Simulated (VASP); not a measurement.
Computed with PBEsol GGA, VASP's PBE PAW potentials (set 64) (plane waves; VASP).

VASP input:

INCAR:
```
SYSTEM = AgF
PREC = Accurate; ENCUT = 520; LREAL = .FALSE.
LASPH = .TRUE.; ICHARG = 11
EDIFF = 1E-7; NELM = 100; ALGO = Normal
LMAXMIX = 4
ISMEAR = 0; SIGMA = 0.05
GGA = PS
LWAVE = .FALSE.; LCHARG = .FALSE.; LORBIT = 11
```

File POSCAR:
```
AgF
6.1432940
  0.6109443207   0.0000000000   0.0000000000
 -0.3054721604   0.5290932188   0.0000000000
  0.0000000000   0.0000000000   1.0000000717
Ag F
2 2
Cartesian
 -0.0000003055   0.3527289889   0.0005740818
  0.3054724658   0.1763642299   0.5005741177
 -0.0000003055   0.3527289889   0.3744259450
  0.3054724658   0.1763642299   0.8744259809
```

KPOINTS:
```
k-points along high-symmetry lines
10
Line-mode
Reciprocal
  0.000000   0.000000   0.000000 ! GAMMA
  0.500000  -0.000000   0.000000 ! M

  0.500000  -0.000000   0.000000 ! M
  0.333333   0.333333   0.000000 ! K

  0.333333   0.333333   0.000000 ! K
  0.000000   0.000000   0.000000 ! GAMMA

  0.000000   0.000000   0.000000 ! GAMMA
  0.000000   0.000000   0.500000 ! A

  0.000000   0.000000   0.500000 ! A
  0.500000  -0.000000   0.500000 ! L

  0.500000  -0.000000   0.500000 ! L
  0.333333   0.333333   0.500000 ! H

  0.333333   0.333333   0.500000 ! H
  0.000000   0.000000   0.500000 ! A

  0.500000  -0.000000   0.500000 ! L
  0.500000  -0.000000   0.000000 ! M

  0.333333   0.333333   0.500000 ! H
  0.333333   0.333333   0.000000 ! K
```

POTCAR, in this order: Ag F (PBE.64 set). Program: vasp_std. Read from the step before: CHGCAR.

Output of the run:

**OSZICAR**
```
       N       E                     dE             d eps       ncg     rms          rms(c)
DAV:   1     0.252675770550E+03    0.25268E+03   -0.19343E+04  3960   0.156E+03
DAV:   2     0.527102447797E+00   -0.25215E+03   -0.24375E+03  4494   0.347E+02
DAV:   3    -0.132038728630E+02   -0.13731E+02   -0.13614E+02  4500   0.850E+01
DAV:   4    -0.133245947630E+02   -0.12072E+00   -0.12062E+00  4286   0.857E+00
DAV:   5    -0.133256363745E+02   -0.10416E-02   -0.10416E-02  4554   0.761E-01
DAV:   6    -0.133256521799E+02   -0.15805E-04   -0.15805E-04  4322   0.915E-02
DAV:   7    -0.133256525236E+02   -0.34367E-06   -0.34360E-06  4590   0.127E-02
DAV:   8    -0.133256525318E+02   -0.82105E-08   -0.82679E-08  3076   0.191E-03
   1 F= -.13325653E+02 E0= -.13323422E+02  d E =-.446052E-02
```

**OUTCAR**
```
 val. band max:        1.3857863866   @ k =   0.0000   0.0000   0.0000

 cond. band min:       1.4233061359   @ k =   0.0000   0.0000   0.1111



 k-point     1 :       0.0000    0.0000    0.0000
  band No.  band energies     occupation
      1     -20.6825      2.00000
      2     -20.6156      2.00000
      3      -3.2446      2.00000
      4      -3.1926      2.00000
      5      -3.1757      2.00000
      6      -3.1757      2.00000
      7      -3.0072      2.00000
      8      -3.0072      2.00000
      9      -0.2150      2.00000
     10      -0.2150      2.00000
     11      -0.0691      2.00000
     12       0.0837      2.00000
     13       0.0838      2.00000
     14       0.9502      2.00000
     15       0.9502      2.00000
     16       1.2121      2.00000
     17       1.2756      1.99951
     18       1.3858      1.28915
     19       1.3858      1.28892
     20       5.6428      0.00000
     21       6.7428      0.00000
     22      14.2174      0.00000

 k-point     2 :       0.0556    0.0000    0.0000
  band No.  band energies     occupation
      1     -20.6807      2.00000
      2     -20.6147      2.00000
      3      -3.2347      2.00000
      4      -3.1923      2.00000
      5      -3.1818      2.00000
      6      -3.1696      2.00000
      7      -3.0110      2.00000
      8      -2.9994      2.00000
      9      -0.2259      2.00000
     10      -0.2156      2.00000
     11      -0.0721      2.00000
     12       0.0851      2.00000
     13       0.0855      2.00000
     14       0.9202      2.00000
     15       0.9419      2.00000
     16       1.1931      2.00000
     17       1.2725      1.99965
     18       1.3790      1.42590
     19       1.4553      0.11041
     20       5.7033      0.00000
     21       6.7903      0.00000
     22      13.5748      0.00000

 k-point     3 :       0.1111    0.0000    0.0000
  band No.  band energies     occupation
      1     -20.6757      2.00000
      2     -20.6124      2.00000
...
```

The two band-edge lines at the top of the OUTCAR don't mark a gap: bands 18 and 19 meet at Γ and are both partly filled there, so this structure has no gap at this level.

The density is held fixed in this step, so its total energy and stress have no physical meaning.

The structure was generated: AgF was put into the wurtzite type (P6_3mc), which need not be its known phase. It was relaxed first, which changed the volume by +48 %.
